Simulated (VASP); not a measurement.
Computed with HSE06 screened hybrid, VASP's PBE PAW potentials (set 64) (plane waves; VASP 6.6.1).

A VASP calculation is set up with these files.

### KPOINTS
```
Regular mesh
0
gamma
1 1 1
```

INCAR:
```
# general
SYSTEM    =  Ga32As31Sb
PREC      =  Normal
ENCUT     =  400
LREAL     =  Auto
LASPH     =  .TRUE.
ISYM      =  0
NELECT    =  258.0

# electronic loop
EDIFF     =  1E-5
NELM      =  50
NELMIN    =  4
ALGO      =  Normal
LMAXMIX   =  4

# smearing
ISMEAR    =  0
SIGMA     =  0.05

# functional
GGA       =  PE
LHFCALC   =  .TRUE.
AEXX      =  0.25
HFSCREEN  =  0.2
PRECFOCK  =  Fast

# ions
ISIF      =  0

# output
LWAVE     =  .FALSE.
LCHARG    =  .FALSE.
```

POSCAR:
```
Ga32As31Sb
1
   11.5222104216     0.0000000000     0.0000000000
    0.0000000000    11.5222104216     0.0000000000
    0.0000000000     0.0000000000    11.5222104216
Ga As Sb
32 31 1
Direct
  0.5000118427   0.9993781225   0.9995959307
  0.7496429832   0.2501784798   0.9996898476
  0.7497348995   0.9995131020   0.2501621150
  0.0000233465   0.9999647866   0.9999347435
  0.2496118186   0.2501263378   0.9996915820
  0.5001008298   0.4995061232   0.9998177602
  0.7500355250   0.7506572279   0.9994491788
  0.2490014257   0.9989704380   0.2496904369
  0.4938231296   0.2436005273   0.2448983530
  0.7557637210   0.5057676411   0.2443421141
  0.5003022742   0.9989941344   0.5000583623
  0.7569593306   0.2434577958   0.5073962642
  0.7501412807   0.9990075368   0.7510099372
  0.0006517119   0.5000583243   0.9994733795
  0.2499680156   0.7500244315   0.9999450873
  0.0005048647   0.2502163121   0.2502645788
  0.2497535991   0.4996825153   0.2501541295
  0.5001977942   0.7502996767   0.2504210656
  0.0007564168   0.9991031132   0.5000003575
  0.2488888357   0.2500903357   0.4999086275
  0.4931662184   0.5062569116   0.5076415981
  0.7498213580   0.7505652653   0.4997061488
  0.2499792797   0.9999288658   0.7500521935
  0.5002979102   0.2499313332   0.7510857287
  0.7498027948   0.4998888687   0.7509209050
  0.0007406298   0.7506851064   0.2499547379
  0.0007100202   0.4999135613   0.4996905043
  0.2493505939   0.7506573913   0.4998996102
  0.0010086816   0.2498753145   0.7512430745
  0.2488327046   0.5002922037   0.7512255169
  0.4999095275   0.7509182584   0.7511691679
  0.0000544144   0.7500856510   0.7500083802
  0.6251308953   0.1234870354   0.1236492600
  0.8764833620   0.3747190788   0.1235177800
  0.8768054631   0.1231751622   0.3748171420
  0.1249212204   0.1250412786   0.1249457010
  0.3736618175   0.3749807186   0.1238239815
  0.6247481757   0.6264739676   0.1234803355
  0.8750314816   0.8750615740   0.1250221474
  0.3727944677   0.1226720229   0.3756368043
  0.8766515237   0.6266253431   0.3751966696
  0.6247434214   0.1228838603   0.6271646994
  0.8773864142   0.3754539856   0.6274130765
  0.8749343059   0.1249692099   0.8751902978
  0.1251401128   0.6249613694   0.1250457313
  0.3750448108   0.8747990335   0.1250345978
  0.1249983620   0.3750898129   0.3748753262
  0.3734062995   0.6264606705   0.3749842881
  0.6250369391   0.8749461288   0.3749473169
  0.1248692562   0.1248202143   0.6251682823
  0.3726034797   0.3743883461   0.6275387434
  0.6252881448   0.6270433446   0.6271715882
  0.8750108975   0.8749106793   0.6250176286
  0.3749234929   0.1248672094   0.8751855232
  0.6249886463   0.3750015515   0.8751928496
  0.8751019629   0.6250875910   0.8750689412
  0.1249669722   0.8748680554   0.3750637591
  0.1249745258   0.6251158605   0.6250045591
  0.3749208528   0.8748756450   0.6251612060
  0.1250565727   0.3749856281   0.8754566553
  0.3750139375   0.6249292131   0.8752512710
  0.6249896990   0.8750354293   0.8753235586
  0.1250086090   0.8750155588   0.8749827943
  0.6250310999   0.3748087283   0.3764480673
```

POTCAR, in this order: Ga As Sb (PBE.64 set). Program: vasp_gam. Read from the step before: WAVECAR.

The run wrote:

### OSZICAR
```
       N       E                     dE             d eps       ncg     rms          rms(c)
DAV:   1    -0.305261154977E+03   -0.30526E+03   -0.23680E+01   324   0.129E+01    0.214E+01
DAV:   2    -0.305393072680E+03   -0.13192E+00   -0.57368E-01   360   0.130E+00    0.160E+01
DAV:   3    -0.305341879688E+03    0.51193E-01   -0.30631E-02   369   0.317E-01    0.993E+00
DAV:   4    -0.305322719556E+03    0.19160E-01   -0.13142E-02   369   0.190E-01    0.593E+00
DAV:   5    -0.305316645780E+03    0.60738E-02   -0.40083E-03   378   0.102E-01    0.350E+00
DAV:   6    -0.305314559217E+03    0.20866E-02   -0.90787E-04   369   0.545E-02    0.206E+00
DAV:   7    -0.305313840579E+03    0.71864E-03   -0.27930E-04   342   0.328E-02    0.120E+00
DAV:   8    -0.305313614387E+03    0.22619E-03   -0.10295E-04   351   0.204E-02    0.701E-01
DAV:   9    -0.305313551990E+03    0.62397E-04   -0.33838E-05   279   0.121E-02    0.410E-01
DAV:  10    -0.305313539551E+03    0.12439E-04   -0.11846E-05   198   0.756E-03    0.240E-01
DAV:  11    -0.305313540581E+03   -0.10307E-05   -0.48345E-06   189   0.463E-03
   1 F= -.30531354E+03 E0= -.30531354E+03  d E =-.660750E-16
```

**OUTCAR**
```
------------------------ aborting loop because EDIFF is reached ----------------------------------------
  volume of cell :     1529.70
      direct lattice vectors                 reciprocal lattice vectors
    11.522210422  0.000000000  0.000000000     0.086788903  0.000000000  0.000000000
     0.000000000 11.522210422  0.000000000     0.000000000  0.086788903  0.000000000
     0.000000000  0.000000000 11.522210422     0.000000000  0.000000000  0.086788903
  FREE ENERGIE OF THE ION-ELECTRON SYSTEM (eV)
  ---------------------------------------------------
  free  energy   TOTEN  =      -305.3135405815 eV

  energy  without entropy=     -305.3135405815  energy(sigma->0) =     -305.31354058

  exchange ACFDT corr.  =         0.00000000  see jH, gK, PRB 81, 115126
```
(Selected blocks of OUTCAR.)

The cell is charged, with a uniform compensating background. The supercell is sampled at Γ alone, which is coarse: total energies, pressure and levels can be off, energies of defects by several tenths of an eV.

The cell is a supercell with a defect, built from GaAs (zinc blende): Sb_As, charge -2. Sb has as many valence electrons as the As it replaces, so the two added electrons fill the bottom of the host's conduction band, not a level of the defect: the energy isn't that of a true localised charge state. The cell's shape comes from a PBE relaxation. The run is not spin-polarised, so no state with unpaired spins was tried.
